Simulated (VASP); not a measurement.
# H14SO6 in VASP: further runs, part 2 of 3

VASP 6.6.1. The steps go on from the part before.

## (3) Single point, PBE

The input, INCAR:

```
ALGO     = Normal         # electronic algorithm
EDIFF    = 1E-6           # SCF threshold, eV
ENCUT    = 520            # plane-wave cutoff, eV
GGA      = PE             # functional
ISIF     = 2              # what is computed and relaxed
ISMEAR   = -1             # smearing method
LASPH    = True           # aspherical terms in the spheres
LCHARG   = False          # write CHGCAR
LREAL    = Auto         
LWAVE    = False          # write WAVECAR
NBANDS   = 44             # bands
NELM     = 60             # most SCF steps
PREC     = Accurate       # precision mode
SIGMA    = 0.05           # smearing width, eV
```

The input, KPOINTS:

```
k-points
0
Gamma
  1 1 1
```

The input, POSCAR:

```
H14SO6
1.0
    6.2144650000      0.0000000000      0.0000000000
    0.0000000000      6.2144650000      0.0000000000
    0.0000000000      0.0000000000      6.2144650000
O H S
6 14 1
Direct
    0.4907743466      0.4741840207      0.8960706996
    0.2670060898      0.4295301365      0.4049584317
    1.0048169875      0.2013528115      0.1090037517
    0.7923449565      0.6129892115      0.2803137519
    0.5286537136      0.1067992176      0.1916818262
    0.3362316788      0.8357276129      0.5399016649
    0.3833314694      0.5232469730      1.0135707579
    0.3880945504      0.4633222651      0.7790533859
    0.2750840177      0.5727926700      0.4578189756
    0.4091261275      0.3696215201      0.3955288187
    1.0024515385      0.3197700848      0.2086905309
    0.9725213675      0.2499491107     -0.0396011563
    0.8577890454      0.7533230938      0.2883273138
    0.7328064443      0.6236095947      0.1292951203
    0.4952155978      0.1953989603      0.0726852593
    0.6845319750      0.1396097653      0.1998884860
    0.3993425017      0.9270629089      0.4270037726
    0.4563063755      0.8169327529      0.6316553396
    0.0955512663      0.8432262472      0.6985154796
   -0.1709077129      0.6923685305      0.6426780101
   -0.1015694835      0.8237877275      0.7992321141
```

Potentials or basis: VASP PAW PBE potentials, release 64 (O, H, S).

Launch:

```sh
> cat potpaw_PBE.64/O/POTCAR potpaw_PBE.64/H/POTCAR potpaw_PBE.64/S/POTCAR > POTCAR
> mpirun -np 1 vasp_gam > vasp.out
```

OUTCAR:

```text
EDIFF = 1E-6
   ENCUT = 520
   GGA = PE
   ISIF = 2
   ISMEAR = -1
   LASPH = True
   LREAL = Auto
   NELM = 60
   PREC = Accurate

 ion  position               nearest neighbor table
   1  0.491  0.474  0.896-   8 0.97   7 1.04
   2  0.267  0.430  0.405-   9 0.95  10 0.96
   3  0.005  0.201  0.109-  11 0.96  12 0.99
   4  0.792  0.613  0.280-  13 0.96  14 1.01
   5  0.529  0.107  0.192-  15 0.95  16 0.99
   6  0.336  0.836  0.540-  18 0.95  17 0.98
   7  0.383  0.523  0.014-   1 1.04
   8  0.388  0.463  0.779-   1 0.97
   9  0.275  0.573  0.458-   2 0.95
[... 268 lines left out ...]
  Total        0.9997548      4.7758384      0.2621915     -0.0461748      0.9160712      2.5323835
  in kB        6.6741017     31.8822504      1.7503222     -0.3082511      6.1154519     16.9055311
  external PRESSURE =      13.4355581 kB  Pullay stress =       0.0000000 kB

 VOLUME and BASIS-vectors are now :
 -----------------------------------------------------------------------------
  energy-cutoff  :      520.00
  volume of cell :      240.00
      direct lattice vectors                 reciprocal lattice vectors
     6.214465000  0.000000000  0.000000000     0.160914898  0.000000000  0.000000000
     0.000000000  6.214465000  0.000000000     0.000000000  0.160914898  0.000000000
     0.000000000  0.000000000  6.214465000     0.000000000  0.000000000  0.160914898

 POSITION                                       TOTAL-FORCE (eV/Angst)
 -----------------------------------------------------------------------------------
      3.04990      2.94680      5.56860        -1.722928      0.853410      1.929503
      1.65930      2.66930      2.51660        -1.102427     -1.387003     -0.316745
      0.02994      1.25130      0.67740        -0.457749     -0.955638     -1.312962
      4.92400      3.80940      1.74200        -0.987511     -0.295050     -1.553536
      3.28530      0.66370      1.19120         1.419140     -0.762059      1.614064
      2.08950      5.19360      3.35520        -0.395285      0.538463     -1.020053
[... 13 lines left out ...]
      5.15236      4.30270      3.99390        -0.075867     -0.228324     -0.067913
      5.58326      5.11940      4.96680         0.401801      0.201775     -0.033241
 -----------------------------------------------------------------------------------
    total drift:                                0.006078      0.003924     -0.006596

  FREE ENERGIE OF THE ION-ELECTRON SYSTEM (eV)
  ---------------------------------------------------
  free  energy   TOTEN  =       -97.7453039720 eV

  energy  without entropy=      -97.7453039719  energy(sigma->0) =      -97.74530397
```

stdout:

```text
POSCAR found type information on POSCAR O H S
 POSCAR found :  3 types and      21 ions
 scaLAPACK will be used
 LDA part: xc-table for (Slater+PW92), standard interpolation
 POSCAR, INCAR and KPOINTS ok, starting setup
 FFT: planning ... GRIDC
 FFT: planning ... GRID_SOFT
 FFT: planning ... GRID
 WAVECAR not read
 entering main loop
```

It took 25 s on 1 thread of Intel Xeon Platinum 8259CL at 2.50GHz (Skylake/Cascade Lake), shared host; peak memory 0.29 GiB.

What came out:

- Free energy: -97.7453 eV
- Pressure: 1.3 GPa
- Largest force: 2.724 eV/Å
- Band gap on the k mesh: 3.73 eV, direct

Forces in eV/Å, atoms in the order of the input:
```
O   -1.723  0.853  1.930
O   -1.102 -1.387 -0.317
O   -0.458 -0.956 -1.313
O   -0.988 -0.295 -1.554
O    1.419 -0.762  1.614
O   -0.395  0.538 -1.020
H    1.528 -0.597 -1.110
H   -0.015 -0.307 -0.720
H    0.391  1.569  0.308
H    0.615 -0.301 -0.211
H    0.257  0.991  0.180
H    0.069  0.058  1.100
H    0.481  0.558  0.254
H    0.458 -0.436  1.263
H   -0.983  0.951 -1.490
H   -0.167 -0.493  0.138
H   -0.361  0.190 -0.417
H    1.142 -0.310  1.202
H   -0.494  0.159  0.262
H   -0.076 -0.228 -0.068
S    0.402  0.202 -0.033
```

Stress tensor (GPa, compression positive):
```
 0.67 -0.03  1.69
-0.03  3.19  0.61
 1.69  0.61  0.18
```

As with any semilocal functional, this PBE gap is likely too small.

## (4) Single point, PBE

The input, INCAR:

```
ALGO = Normal ; EDIFF = 1E-6
ENCUT = 520 ; GGA = PE
ISIF = 2 ; ISMEAR = -1
LASPH = T ; LCHARG = T
LELF = T ; LREAL = Auto
LVHAR = T ; LWAVE = F
NBANDS = 44 ; NELM = 100
PREC = Accurate ; SIGMA = 0.05
```

KPOINTS is that of step 3.

The input, POSCAR:

```
H14SO6
1.0
    6.2144650000      0.0000000000      0.0000000000
    0.0000000000      6.2144650000      0.0000000000
    0.0000000000      0.0000000000      6.2144650000
O H S
6 14 1
Direct
    0.4558879968      0.4299646068      0.9033279615
    0.2390390806      0.4864618274      0.3297628999
    1.0593027718      0.1957046986      0.0988339302
    0.7844440350      0.5493795524      0.2272440186
    0.5545288291      0.1044820431      0.1643102021
    0.3090531526      0.8730115947      0.5494761013
    0.3715042244      0.4768230250      1.0279887327
    0.3735478436      0.3401258194      0.8164660997
    0.3477210025      0.5922311897      0.4134869212
    0.3083290356      0.3481715642      0.2909341351
    1.0011964023      0.3461118536      0.1575517764
    0.9552712904      0.1313226480     -0.0081101108
    0.8283416191      0.6848216218      0.2950696480
    0.7894323968      0.5919576343      0.0766759488
    0.5586804335      0.2052791351      0.0400999925
    0.7091197714      0.0782529148      0.1925829496
    0.2760012326      0.9538069649      0.4232705470
    0.4457503582      0.9250031982      0.6094812667
   -0.0091721492      0.8571292943      0.6838078580
   -0.2457814148      0.6612475893      0.7233929228
   -0.1601264147      0.8284220766      0.8288243638
```

Potentials or basis: VASP PAW PBE potentials, release 64 (O, H, S).

Launch:

```sh
> cat potpaw_PBE.64/O/POTCAR potpaw_PBE.64/H/POTCAR potpaw_PBE.64/S/POTCAR > POTCAR
> mpirun -np 1 vasp_gam > vasp.out
```

OUTCAR:

```text
EDIFF = 1E-6
   ENCUT = 520
   GGA = PE
   ISIF = 2
   ISMEAR = -1
   LASPH = T
   LREAL = Auto
   NELM = 100
   PREC = Accurate

 ion  position               nearest neighbor table
   1  0.456  0.430  0.903-   8 0.93   7 0.98
   2  0.239  0.486  0.330-  10 0.99   9 1.08
   3  0.059  0.196  0.099-  12 1.01  11 1.07
   4  0.784  0.549  0.227-  14 0.97  13 0.98
   5  0.555  0.104  0.164-  16 0.99  15 0.99
   6  0.309  0.873  0.549-  17 0.95  18 0.98
   7  0.372  0.477  0.028-   1 0.98
   8  0.374  0.340  0.816-   1 0.93
[... 269 lines left out ...]
  Total        0.9081291     -1.4939376      2.3898554      0.6619568     -3.3602618     -0.5458733
  in kB        6.0624325     -9.9731377     15.9540510      4.4190507    -22.4322302     -3.6441075
  external PRESSURE =       4.0144486 kB  Pullay stress =       0.0000000 kB

 VOLUME and BASIS-vectors are now :
 -----------------------------------------------------------------------------
  energy-cutoff  :      520.00
  volume of cell :      240.00
      direct lattice vectors                 reciprocal lattice vectors
     6.214465000  0.000000000  0.000000000     0.160914898  0.000000000  0.000000000
     0.000000000  6.214465000  0.000000000     0.000000000  0.160914898  0.000000000
     0.000000000  0.000000000  6.214465000     0.000000000  0.000000000  0.160914898

 POSITION                                       TOTAL-FORCE (eV/Angst)
 -----------------------------------------------------------------------------------
      2.83310      2.67200      5.61370         1.989005      1.469467      0.838883
      1.48550      3.02310      2.04930         2.099909      1.408637      1.127062
      0.36853      1.21620      0.61420        -1.517903      1.196908     -0.130962
      4.87490      3.41410      1.41220        -0.040923      0.301336      0.406431
      3.44610      0.64930      1.02110         0.924156     -0.447476      0.215044
      1.92060      5.42530      3.41470         0.425207     -0.723757      1.126278
[... 13 lines left out ...]
      4.68707      4.10930      4.49550        -0.264158     -0.223165     -0.121155
      5.21937      5.14820      5.15070        -0.825459      0.203458      0.128661
 -----------------------------------------------------------------------------------
    total drift:                                0.007572     -0.002642      0.009708

  FREE ENERGIE OF THE ION-ELECTRON SYSTEM (eV)
  ---------------------------------------------------
  free  energy   TOTEN  =       -96.9929979308 eV

  energy  without entropy=      -96.9929979307  energy(sigma->0) =      -96.99299793
```

stdout:

```text
POSCAR found type information on POSCAR O H S
 POSCAR found :  3 types and      21 ions
 scaLAPACK will be used
 LDA part: xc-table for (Slater+PW92), standard interpolation
 POSCAR, INCAR and KPOINTS ok, starting setup
 FFT: planning ... GRIDC
 FFT: planning ... GRID_SOFT
 FFT: planning ... GRID
 WAVECAR not read
 entering main loop
```

Run time: 29 s. Hardware: 1 thread of Intel Xeon Platinum 8259CL at 2.50GHz (Skylake/Cascade Lake), shared host; peak memory 0.29 GiB.

What came out:

```yaml
Free_energy: -96.9930 eV
Pressure: 0.4 GPa
Largest_force: 3.223 eV/Å
Band_gap_on_the_k_mesh: 4.15 eV, direct
```

Forces on the atoms (eV/Å):
```
O    1.989  1.469  0.839
O    2.100  1.409  1.127
O   -1.518  1.197 -0.131
O   -0.041  0.301  0.406
O    0.924 -0.447  0.215
O    0.425 -0.724  1.126
H   -0.324  0.002 -0.091
H   -1.740 -1.151 -1.196
H   -2.007 -2.035 -1.490
H    0.236  0.622  0.613
H    0.313 -2.245 -0.921
H    0.901  1.098  1.060
H    0.151 -0.426  0.104
H   -0.111 -0.111 -0.269
H   -0.270  0.037  0.417
H   -0.831  0.221  0.145
H    0.208  0.773 -1.026
H   -0.383  0.027 -0.334
H    1.068  0.001 -0.601
H   -0.264 -0.223 -0.121
S   -0.825  0.203  0.129
```

## (5) Single point, PBE

The input, INCAR:

```
PREC = Accurate
ENCUT = 520
EDIFF = 1E-6
ISMEAR = -1
SIGMA = 0.05
LREAL = Auto
LASPH = T
NELM = 80
ALGO = Fast
ISIF = 2
LWAVE = F
LCHARG = T
GGA = PE
LELF = T
LVHAR = T
NBANDS = 44
```

The input, KPOINTS:

```
regular mesh
0
Gamma
  1 1 1
```

The input, POSCAR:

```
H14SO6
1.0
    6.2144650000      0.0000000000      0.0000000000
    0.0000000000      6.2144650000      0.0000000000
    0.0000000000      0.0000000000      6.2144650000
O H S
6 14 1
Direct
    0.4692922078      0.4380747176      0.9074634743
    0.2292715463      0.4947489446      0.3357328427
    1.0512087525      0.1927921390      0.0865722150
    0.7875657840      0.5460968885      0.2203568610
    0.5558483313      0.1005235366      0.1871440261
    0.2963730587      0.8762942586      0.5437636225
    0.3849084354      0.4918042020      1.0390596777
    0.3659526604      0.3521300707      0.8395573875
    0.3438429535      0.5666779039      0.4037676614
    0.3054647504      0.3550748134      0.3093588909
    0.9751603718      0.3330777468      0.1134289114
    0.9339178835      0.1268492139      0.0050688193
    0.8108340782      0.6941385944      0.2881181244
    0.7767844859      0.5741121722      0.0669084145
    0.5540299929      0.2089801777      0.0797333318
    0.7212527547      0.0667957741      0.1948357582
    0.3198022678      0.9273847387      0.4013861209
    0.4047653338      0.9264997067      0.6374321844
   -0.0029608341      0.8417458301      0.6502410103
   -0.2660084175      0.6533627593      0.7465968511
   -0.1569724827      0.8322840341      0.8251394126
```

Potentials or basis: VASP PAW PBE potentials, release 64 (O, H, S).

Launch:

```sh
> cat potpaw_PBE.64/O/POTCAR potpaw_PBE.64/H/POTCAR potpaw_PBE.64/S/POTCAR > POTCAR
> mpirun -np 1 vasp_gam > vasp.out
```

OUTCAR:

```text
PREC = Accurate
   ENCUT = 520
   EDIFF = 1E-6
   ISMEAR = -1
   LREAL = Auto
   LASPH = T
   NELM = 80
   ISIF = 2
   GGA = PE

 ion  position               nearest neighbor table
   1  0.469  0.438  0.907-   8 0.94   7 1.03
   2  0.229  0.495  0.336-   9 0.94  10 1.00
   3  0.051  0.193  0.087-  12 0.98  11 1.01
   4  0.788  0.546  0.220-  14 0.97  13 1.02
   5  0.556  0.101  0.187-  15 0.95  16 1.05
   6  0.296  0.876  0.544-  18 0.94  17 0.95
   7  0.385  0.492  0.039-   1 1.03
   8  0.366  0.352  0.840-   1 0.94
[... 270 lines left out ...]
  Total       -1.3933057      2.3050234      2.8181554      3.8428594     -1.4334353      4.4211890
  in kB       -9.3013451     15.3877347     18.8132695     25.6539263     -9.5692396     29.5147036
  external PRESSURE =       8.2998864 kB  Pullay stress =       0.0000000 kB

 VOLUME and BASIS-vectors are now :
 -----------------------------------------------------------------------------
  energy-cutoff  :      520.00
  volume of cell :      240.00
      direct lattice vectors                 reciprocal lattice vectors
     6.214465000  0.000000000  0.000000000     0.160914898  0.000000000  0.000000000
     0.000000000  6.214465000  0.000000000     0.000000000  0.160914898  0.000000000
     0.000000000  0.000000000  6.214465000     0.000000000  0.000000000  0.160914898

 POSITION                                       TOTAL-FORCE (eV/Angst)
 -----------------------------------------------------------------------------------
      2.91640      2.72240      5.63940         0.490989      1.565822      2.282912
      1.42480      3.07460      2.08640         0.313700     -2.220392     -1.188989
      0.31824      1.19810      0.53800        -1.254390      0.920963     -0.335037
      4.89430      3.39370      1.36940        -0.157658      1.454021      1.195937
      3.45430      0.62470      1.16300         2.807506     -2.176905      1.592493
      1.84180      5.44570      3.37920        -1.595469     -1.144695      0.263126
[... 13 lines left out ...]
      4.56136      4.06030      4.63970         0.302859      0.750721      0.240596
      5.23897      5.17220      5.12780         0.541058     -0.619853     -2.183290
 -----------------------------------------------------------------------------------
    total drift:                                0.003527     -0.004047     -0.001768

  FREE ENERGIE OF THE ION-ELECTRON SYSTEM (eV)
  ---------------------------------------------------
  free  energy   TOTEN  =       -96.8533280313 eV

  energy  without entropy=      -96.8533280313  energy(sigma->0) =      -96.85332803
```

OSZICAR:

```text
N       E                     dE             d eps       ncg     rms          rms(c)
DAV:   1     0.424189214168E+03    0.42419E+03   -0.29754E+04    88   0.115E+03
DAV:   2    -0.638884775872E+02   -0.48808E+03   -0.47384E+03   112   0.277E+02
DAV:   3    -0.106068535762E+03   -0.42180E+02   -0.41903E+02   104   0.885E+01
DAV:   4    -0.106680365166E+03   -0.61183E+00   -0.61074E+00   112   0.120E+01
DAV:   5    -0.106689397671E+03   -0.90325E-02   -0.90320E-02   112   0.139E+00    0.208E+01
RMM:   6    -0.970740132736E+02    0.96154E+01   -0.26905E+01   100   0.204E+01    0.902E+00
RMM:   7    -0.969632092346E+02    0.11080E+00   -0.26457E+00   115   0.605E+00    0.573E+00
RMM:   8    -0.968617807678E+02    0.10143E+00   -0.52514E-01   111   0.374E+00    0.864E-01
RMM:   9    -0.968490570156E+02    0.12724E-01   -0.97066E-02   119   0.111E+00    0.369E-01
RMM:  10    -0.968542668720E+02   -0.52099E-02   -0.43279E-02   113   0.790E-01    0.279E-01
RMM:  11    -0.968531941141E+02    0.10728E-02   -0.56203E-03   115   0.295E-01    0.914E-02
RMM:  12    -0.968533260036E+02   -0.13189E-03   -0.22150E-03   113   0.203E-01    0.381E-02
RMM:  13    -0.968533205864E+02    0.54172E-05   -0.41170E-04   117   0.686E-02    0.129E-02
RMM:  14    -0.968533266983E+02   -0.61119E-05   -0.75683E-05   120   0.290E-02    0.562E-03
RMM:  15    -0.968533280188E+02   -0.13205E-05   -0.13197E-05   109   0.114E-02    0.386E-03
RMM:  16    -0.968533280313E+02   -0.12523E-07   -0.18548E-06    95   0.511E-03
   1 F= -.96853328E+02 E0= -.96853328E+02  d E =-.619814E-10
```

Run time: 34 s. Hardware: 1 thread of Intel Xeon Platinum 8259CL at 2.50GHz (Skylake/Cascade Lake), shared host; peak memory 0.29 GiB.

Results:

| Property | Result |
| --- | --- |
| Free energy | -96.8533 eV |
| Pressure | 0.8 GPa |
| Largest force | 3.893 eV/Å |
| Band gap on the k mesh | 3.92 eV, direct |

Forces on the atoms (eV/Å):
```
O    0.491  1.566  2.283
O    0.314 -2.220 -1.189
O   -1.254  0.921 -0.335
O   -0.158  1.454  1.196
O    2.808 -2.177  1.592
O   -1.595 -1.145  0.263
H    0.795 -0.251 -1.216
H   -1.543 -1.185 -1.207
H    1.051  1.574  1.188
H   -0.970  0.437  0.130
H    0.931 -0.301  0.667
H    0.512 -0.503 -0.378
H    0.013 -1.924 -0.939
H   -0.108  0.353 -0.085
H   -0.292  1.396 -1.335
H   -2.791  0.577  0.315
H    0.557  0.771 -1.024
H    1.224  0.651  0.664
H   -0.828 -0.125  1.351
H    0.303  0.751  0.241
S    0.541 -0.620 -2.183
```

Stress tensor (GPa, compression positive):
```
-0.93  2.57  2.95
 2.57  1.54 -0.96
 2.95 -0.96  1.88
```

(Part 2 of 3 ends here.)
